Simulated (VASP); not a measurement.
Output of a VASP run:

**OSZICAR**
```
       N       E                     dE             d eps       ncg     rms          rms(c)
DAV:   1     0.984853763695E+01    0.98485E+01   -0.38939E+03  1584   0.873E+02
DAV:   2    -0.162109160233E+02   -0.26059E+02   -0.24554E+02  2208   0.126E+02
DAV:   3    -0.164853186345E+02   -0.27440E+00   -0.27251E+00  2032   0.162E+01
DAV:   4    -0.164859609537E+02   -0.64232E-03   -0.64321E-03  2360   0.678E-01
DAV:   5    -0.164859615291E+02   -0.57546E-06   -0.57591E-06  2040   0.135E-02    0.588E+00
DAV:   6    -0.150211472979E+02    0.14648E+01   -0.31406E+00  1776   0.107E+01    0.277E+00
DAV:   7    -0.148010962723E+02    0.22005E+00   -0.11409E+00  1992   0.644E+00    0.932E-01
DAV:   8    -0.148007910633E+02    0.30521E-03   -0.17526E-02  1728   0.146E+00    0.202E-01
DAV:   9    -0.148006801558E+02    0.11091E-03   -0.11740E-03  2376   0.240E-01    0.916E-02
DAV:  10    -0.148006966471E+02   -0.16491E-04   -0.25558E-05  1896   0.540E-02    0.223E-02
DAV:  11    -0.148006985408E+02   -0.18937E-05   -0.24774E-06  2200   0.180E-02    0.472E-03
DAV:  12    -0.148006985110E+02    0.29822E-07   -0.71510E-08  1736   0.251E-03
   1 F= -.14800699E+02 E0= -.14800831E+02  d E =-.148007E+02
       N       E                     dE             d eps       ncg     rms          rms(c)
DAV:   1    -0.148047377508E+02   -0.40392E-02   -0.10485E-01  2200   0.289E+00    0.211E-01
DAV:   2    -0.148025315631E+02    0.22062E-02   -0.54740E-03  1920   0.524E-01    0.102E-01
DAV:   3    -0.148021656331E+02    0.36593E-03   -0.17923E-03  1984   0.267E-01    0.335E-02
DAV:   4    -0.148021558369E+02    0.97962E-05   -0.51184E-05  1888   0.636E-02    0.111E-02
DAV:   5    -0.148021553378E+02    0.49916E-06   -0.38314E-06  2016   0.134E-02    0.437E-03
DAV:   6    -0.148021552871E+02    0.50682E-07   -0.34526E-07  1768   0.457E-03
   2 F= -.14802155E+02 E0= -.14801804E+02  d E =-.145678E-02
       N       E                     dE             d eps       ncg     rms          rms(c)
DAV:   1    -0.148034864436E+02   -0.13311E-02   -0.16377E-02  2208   0.114E+00    0.847E-02
DAV:   2    -0.148031331372E+02    0.35331E-03   -0.86899E-04  1904   0.209E-01    0.412E-02
DAV:   3    -0.148030730319E+02    0.60105E-04   -0.31502E-04  1984   0.111E-01    0.129E-02
DAV:   4    -0.148030723494E+02    0.68246E-06   -0.88840E-06  1840   0.263E-02    0.464E-03
DAV:   5    -0.148030723874E+02   -0.37924E-07   -0.91441E-07  1912   0.638E-03
   3 F= -.14803072E+02 E0= -.14802944E+02  d E =-.237388E-02
```

OUTCAR:
```
------------------------ aborting loop because EDIFF is reached ----------------------------------------
  FORCE on cell =-STRESS in cart. coord.  units (eV):
  Direction    XX          YY          ZZ          XY          YZ          ZX
  --------------------------------------------------------------------------------------
  Total        1.8541973      1.8541966      1.8554411      0.0000000      0.0000000      0.0000000
  in kB      122.8173661    122.8173205    122.8997491      0.0000000      0.0000000      0.0000000
  external PRESSURE =     122.8448119 kB  Pullay stress =       0.0000000 kB
  volume of cell :       24.19
      direct lattice vectors                 reciprocal lattice vectors
     1.476203923 -2.556859722  0.000000000     0.338706592 -0.195552378  0.000000000
     1.476203923  2.556859722  0.000000000     0.338706592  0.195552378  0.000000000
    -0.000000000  0.000000000  3.204228666    -0.000000000 -0.000000000  0.312087589
 POSITION                                       TOTAL-FORCE (eV/Angst)
 -----------------------------------------------------------------------------------
     -0.00000      0.00000      3.20423         0.000000      0.000000      0.000000
      1.47620      0.85229      1.60211         0.000000     -0.000000      0.000000
      1.47620     -0.85229      1.60211        -0.000000      0.000000      0.000000
 -----------------------------------------------------------------------------------
    total drift:                                0.000000     -0.000000      0.000000
  FREE ENERGIE OF THE ION-ELECTRON SYSTEM (eV)
  ---------------------------------------------------
  free  energy   TOTEN  =       -14.8030723874 eV

  energy  without entropy=      -14.8026883888  energy(sigma->0) =      -14.80294439

 reached required accuracy - stopping structural energy minimisation
```
(Selected blocks of OUTCAR.)

POSCAR:
```
AlB2
1
    1.4720697427    -2.5496991330     0.0000000000
    1.4720697427     2.5496991330     0.0000000000
    0.0000000000     0.0000000000     3.2222515096
Al B
1 2
Direct
  0.0000000000   0.0000000000   0.0000000000
  0.3333330000   0.6666670000   0.5000000000
  0.6666670000   0.3333330000   0.5000000000
```

Problem. Write an INCAR and KPOINTS that could have produced this output.

Solution. One answer among several that fit: the input of the run itself, optB86b-vdW, plane waves, VASP's PBE PAW potentials (set 64).

KPOINTS:
```
Automatic mesh
0
Gamma
12 12 9
0 0 0
```

**INCAR**
```
LWAVE=.FALSE.
ISIF=4
NSW=30
ISMEAR=1
ENCUT=520
PARAM1=0.1234
LUSE_VDW=.TRUE.
LREAL=.FALSE.   ! projection in real space or not
EDIFFG=-0.01
IBRION=2   ! conjugate gradients
LASPH=.TRUE.   ! aspherical one-centre terms
LCHARG=.FALSE.
ALGO=Normal   ! blocked Davidson
PREC=Accurate
SIGMA=0.1
NELM=100   ! most electronic steps
EDIFF=1E-7   ! SCF stop (eV)
AGGAC=0.0
GGA=MK
PARAM2=1.0
SYSTEM=AlB2
```

POTCAR, in this order: Al B (PBE.64 set). Program: vasp_std.

The compound is AlB2 in the AlB2 type structure. This cell is one point of a volume scan, at 0.94 of the reference volume. Symmetry was kept, so distortions that lower it aren't found. The electron count is odd and the run is not spin-polarised, which forces a metal.
